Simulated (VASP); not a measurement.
# Ag7Sn5 in VASP: further runs, part 2 of 2

VASP 6.6.1.

## 4. Single point, PBE

The input, INCAR:

```
SYSTEM = Ag7Sn5
  PREC = Accurate
  ENCUT = 520
  EDIFF = 1E-7
  ISMEAR = -1
  SIGMA = 0.0836
  LREAL = Auto
  LASPH = .TRUE.
  NELM = 60
  ALGO = Normal
  ISIF = 2
  LWAVE = .FALSE.
  LCHARG = .FALSE.
  GGA = PE
  NBANDS = 165
  ISYM = 0
```

The input, KPOINTS:

```
Automatic mesh
0
Gamma
  1 1 1
  0.25 0.25 0.25
```

The input, POSCAR:

```
Ag7Sn5
1.0
    8.3282380000     -0.0906800000      0.1941310000
   -0.0906800000      8.2169270000     -0.2378250000
    0.1941310000     -0.2378250000      8.2945030000
Ag Sn
14 10
Direct
    0.9526168663      0.7180052807      0.9917825265
    0.7121851922      0.7644549876      0.2050367917
    0.7415949125      0.8918405804      0.5305292462
    0.2595068512      0.9690250225      0.0575918836
    0.3876095448      0.9479649382      0.5393724896
    0.1881039895      0.5502358672      0.7439028028
    0.4342557039      0.2271627041      0.2035700603
    0.1018372606      0.8662995894      0.3137680378
    0.8590847414      0.5000626582      0.7262337987
    0.7343996831      0.0506252878      0.0273853918
    0.6092598012      0.6044386893      0.4381158723
    0.7629861653      0.4252624588      0.1290696714
    0.1368422134      0.2805867788      0.8980898837
    0.0487076453      0.8721871653      0.7055291015
    0.4884894867      0.4122029583      0.9510580943
    0.8579983060      0.1497669935      0.7429713711
    0.1161067396      0.4900629401      0.1494369586
    0.3920195138      0.3459272630      0.5778565649
    0.4950206970      0.0631013600      0.8346212206
    0.1451668185      0.1897707541      0.3906053021
    0.9368736133      0.5795586139      0.4363339571
    0.3794535116      0.7153232813      0.2080830002
    0.7731454832      0.2476510461      0.4123525067
    0.4897444319      0.7402645184      0.8630357760
```

Potentials or basis: VASP PAW PBE potentials, release 64 (Ag, Sn_d).

The run is started by

```
$ cat potpaw_PBE.64/Ag/POTCAR potpaw_PBE.64/Sn_d/POTCAR > POTCAR
$ mpirun -np 1 vasp_std > vasp.out
```

OUTCAR:

```text
SYSTEM = Ag7Sn5
   PREC = Accurate
   ENCUT = 520
   EDIFF = 1E-7
   ISMEAR = -1
   LREAL = Auto
   LASPH = .TRUE.
   NELM = 60
   ISIF = 2
   GGA = PE
   ISYM = 0

 ion  position               nearest neighbor table
   1  0.953  0.718  0.992-   2 2.63  17 2.76  14 2.83   9 2.88   6 3.07  12 3.09   8 3.17   4 3.29
                            10 3.31
   2  0.712  0.764  0.205-  11 2.51   1 2.63  22 2.79  10 2.85  12 2.86   3 2.86  21 3.21  24 3.46
                             8 3.48
   3  0.742  0.892  0.531-  11 2.67   2 2.86  16 2.86   5 2.99  14 3.01  21 3.11  23 3.14   8 3.43
                            19 3.44  24 3.65
   4  0.260  0.969  0.058-   8 2.62  22 2.72  19 2.76   7 2.80  24 3.06  13 3.16   1 3.29  20 3.33
                            14 3.52
   5  0.388  0.948  0.539-  19 2.76   3 2.99   8 3.13  14 3.15  20 3.20  22 3.26  18 3.27  24 3.42
                            11 3.45
   6  0.188  0.550  0.744-  13 2.64  18 2.69   9 2.77  14 2.95   1 3.07  24 3.10  15 3.36  21 3.40
                            17 3.45
   7  0.434  0.227  0.204-  15 2.68   4 2.80  20 2.82  10 3.17  18 3.21  12 3.21  19 3.30  23 3.38
                            17 3.52
   8  0.102  0.866  0.314-   4 2.62  20 2.72  22 2.73  21 2.91   5 3.13   1 3.17  14 3.26  17 3.31
                             3 3.43   2 3.48
   9  0.859  0.500  0.726-  21 2.58   6 2.77   1 2.88  16 2.89  23 3.33  13 3.38  11 3.40  14 3.42
[... 27 lines left out ...]
  23  0.773  0.248  0.412-  12 2.84  21 3.02  16 3.02   3 3.14  20 3.14  11 3.25   9 3.33   7 3.38
                            18 3.49  10 3.52
  24  0.490  0.740  0.863-  19 2.68  15 2.83  22 2.98   4 3.06   6 3.10   5 3.42   2 3.46  10 3.49
                             3 3.65

IMPORTANT INFORMATION: All symmetrisations will be switched off!
NOSYMM: (Re-)initialisation of all symmetry stuff for point group C_1.

----------------------------------------------------------------------------------------

                                     Primitive cell

  volume of cell :     566.7732

  direct lattice vectors                    reciprocal lattice vectors
     8.328238000 -0.090680000  0.194131000     0.120151698  0.001245606 -0.002776409
    -0.090680000  8.216927000 -0.237825000     0.001245606  0.121813991  0.003463571
     0.194131000 -0.237825000  8.294503000    -0.002776409  0.003463571  0.120726065
[... 134 lines left out ...]
   LRPA    =     F    only Hartree local field effects (RPA)
 non-spin polarized calculation
  energy-cutoff  :      520.00
  volume of cell :      566.77
 maximum number of plane-waves:     15254
 NGX is ok and might be reduce to    64
   NGX = 31   NGY = 31   NGZ = 31

 number of electron     294.0000017 magnetization

 Free energy of the ion-electron system (eV)
  ---------------------------------------------------
  ext. energy  EPLUGINS =         0.00000000
  ---------------------------------------------------
  free energy    TOTEN  =       -70.21883116 eV

  energy without entropy =      -70.00349545  energy(sigma->0) =      -70.11116331

 E-fermi :   7.0571     XC(G=0): -10.5547

 val. band max:        6.9602237306   @ k =   0.2500   0.2500   0.2500
 cond. band min:       7.1596989652   @ k =   0.2500   0.2500   0.2500
 fundamental gap:      0.1994752346
 Fermi energy:         7.0571263795

 k-point     1 :       0.2500    0.2500    0.2500
  band No.  band energies     occupation
      1     -14.7787      2.00000
      2     -14.7060      2.00000
      3     -14.6195      2.00000
      4     -14.6069      2.00000
      5     -14.6043      2.00000
      6     -14.5761      2.00000
[... 151 lines left out ...]
    158       9.3628      0.00000
    159       9.5592      0.00000
 [bands above 159 left out]

------------------------ aborting loop because EDIFF is reached ----------------------------------------

  FORCE on cell =-STRESS in cart. coord.  units (eV):
  Direction    XX          YY          ZZ          XY          YZ          ZX
  --------------------------------------------------------------------------------------
  -------------------------------------------------------------------------------------
  Total        9.8411836     16.3780399     11.9559959      0.2006289     -7.8910658     -4.6611383
  in kB       27.8194535     46.2981018     33.7976901      0.5671459    -22.3067822    -13.1762930
  external PRESSURE =      35.9717485 kB  Pullay stress =       0.0000000 kB

 VOLUME and BASIS-vectors are now :
 -----------------------------------------------------------------------------
  energy-cutoff  :      520.00
  volume of cell :      566.77
      direct lattice vectors                 reciprocal lattice vectors
     8.328238000 -0.090680000  0.194131000     0.120151698  0.001245606 -0.002776409
    -0.090680000  8.216927000 -0.237825000     0.001245606  0.121813991  0.003463571
     0.194131000 -0.237825000  8.294503000    -0.002776409  0.003463571  0.120726065

 POSITION                                       TOTAL-FORCE (eV/Angst)
 -----------------------------------------------------------------------------------
      8.06105      5.57754      8.24052         0.220911      0.510126     -0.739910
      5.90173      6.16813      1.65713         0.382669      1.179202     -0.771385
      6.19830      7.13477      4.33234         0.200219      0.503363      0.223185
      2.08454      7.92518      0.29762        -0.534552      0.669123     -0.770173
      3.24685      7.62593      4.32362        -0.278828     -0.267232     -0.524269
      1.66109      4.32727      6.07596         0.012351      1.225960     -0.049987
[... 16 lines left out ...]
      6.49653      1.86675      3.51145        -0.244268     -0.315594      0.074118
      4.17912      5.83304      7.07747         0.586805     -1.038754     -0.667341
 -----------------------------------------------------------------------------------
    total drift:                                0.034287      0.025979      0.007670

  FREE ENERGIE OF THE ION-ELECTRON SYSTEM (eV)
  ---------------------------------------------------
  free  energy   TOTEN  =       -70.2188311605 eV

  energy  without entropy=      -70.0034954531  energy(sigma->0) =      -70.11116331
```

OSZICAR:

```text
N       E                     dE             d eps       ncg     rms          rms(c)
DAV:   1     0.452816409716E+04    0.45282E+04   -0.12374E+05   330   0.245E+03
DAV:   2     0.780776696376E+03   -0.37474E+04   -0.36737E+04   330   0.770E+02
DAV:   3     0.365707854704E+01   -0.77712E+03   -0.73997E+03   335   0.262E+02
DAV:   4    -0.720110910436E+02   -0.75668E+02   -0.72841E+02   372   0.891E+01
DAV:   5    -0.748382805577E+02   -0.28272E+01   -0.27887E+01   380   0.159E+01    0.173E+01
DAV:   6    -0.703018070099E+02    0.45365E+01   -0.25155E+01   404   0.194E+01    0.133E+01
DAV:   7    -0.703043562089E+02   -0.25492E-02   -0.23897E+00   364   0.499E+00    0.725E+00
DAV:   8    -0.702234981389E+02    0.80858E-01   -0.35391E-01   436   0.270E+00    0.140E+00
DAV:   9    -0.702192476713E+02    0.42505E-02   -0.58281E-02   372   0.137E+00    0.298E-01
DAV:  10    -0.702187516759E+02    0.49600E-03   -0.10811E-02   436   0.520E-01    0.122E-01
DAV:  11    -0.702188285558E+02   -0.76880E-04   -0.14787E-03   356   0.219E-01    0.577E-02
DAV:  12    -0.702188353172E+02   -0.67613E-05   -0.21093E-04   492   0.901E-02    0.239E-02
DAV:  13    -0.702188313929E+02    0.39243E-05   -0.31407E-05   436   0.264E-02    0.708E-03
DAV:  14    -0.702188306429E+02    0.74995E-06   -0.50279E-06   340   0.112E-02    0.260E-03
DAV:  15    -0.702188311532E+02   -0.51033E-06   -0.66028E-07   332   0.529E-03    0.116E-03
DAV:  16    -0.702188312853E+02   -0.13211E-06   -0.15610E-07   188   0.170E-03    0.382E-04
DAV:  17    -0.702188311247E+02    0.16061E-06   -0.56121E-08   180   0.153E-03    0.205E-04
DAV:  18    -0.702188311605E+02   -0.35754E-07   -0.15034E-08   180   0.745E-04
   1 F= -.70218831E+02 E0= -.70111163E+02  d E =-.215336E+00
```

Wall time 3.8 min (1 thread of Intel Xeon Platinum 8259CL at 2.50GHz (Skylake/Cascade Lake), shared host); peak memory 0.58 GiB.

Results:

```yaml
Free_energy: -70.2188 eV
Pressure: 3.6 GPa
Largest_force: 2.431 eV/Å
```

Forces in eV/Å, atoms in the order of the input:
```
Ag   0.221  0.510 -0.740
Ag   0.383  1.179 -0.771
Ag   0.200  0.503  0.223
Ag  -0.535  0.669 -0.770
Ag  -0.279 -0.267 -0.524
Ag   0.012  1.226 -0.050
Ag   0.507 -0.151  0.472
Ag  -1.073 -0.399  1.082
Ag  -0.799 -0.378  1.112
Ag   0.693 -0.324  1.242
Ag  -1.572 -1.459  1.144
Ag   0.083 -0.162 -0.145
Ag  -0.014 -1.253 -0.173
Ag   0.248 -0.052 -0.089
Sn   0.206 -0.049 -0.908
Sn   0.210  0.329 -0.479
Sn   0.366 -0.553  0.264
Sn   0.694  0.038  0.112
Sn  -0.491  1.487 -0.742
Sn  -0.324  0.034 -0.046
Sn   0.464  0.584 -0.527
Sn   0.456 -0.158  0.908
Sn  -0.244 -0.316  0.074
Sn   0.587 -1.039 -0.667
```

Levels at points of the mesh, in eV from the Fermi level:
| k point | band 143 | band 144 | band 145 | band 146 | band 147 | band 148 | band 149 | band 150 | band 151 | band 152 |
| --- | --- | --- | --- | --- | --- | --- | --- | --- | --- | --- |
| (0.25, 0.25, 0.25) | -0.90 | -0.80 | -0.55 | -0.37 | -0.10 | 0.10 | 0.31 | 0.63 | 0.70 | 0.95 |

Caveat: the k points lie up to 0.77 Å⁻¹ apart; the atoms stand as in a frame of molecular dynamics; spin-orbit coupling is left out, which moves the levels of the heavy elements.

## 5. Summary

```tsv
cell	smearing	pressure (GPa)	largest force (eV/Å)
as given, atomic positions A	fermi-dirac 0.1163 eV	4.0	3.26
as given, atomic positions B	fermi-dirac 0.1163 eV	4.4	3.60
as given, atomic positions C	fermi-dirac 0.0836 eV	3.6	2.43
```

Alike in all rows: task single point; level PBE; potentials or basis VASP PAW PBE potentials, release 64 (Ag, Sn_d); no spin polarisation; k mesh 1 × 1 × 1, shifted; cutoff (eV) 520.

Caveats: all runs use coarse meshes; the atoms stand as in a frame of molecular dynamics; spin-orbit coupling is left out, which moves the levels of the heavy elements.

Absolute energies hang on the potentials; compare differences alone.
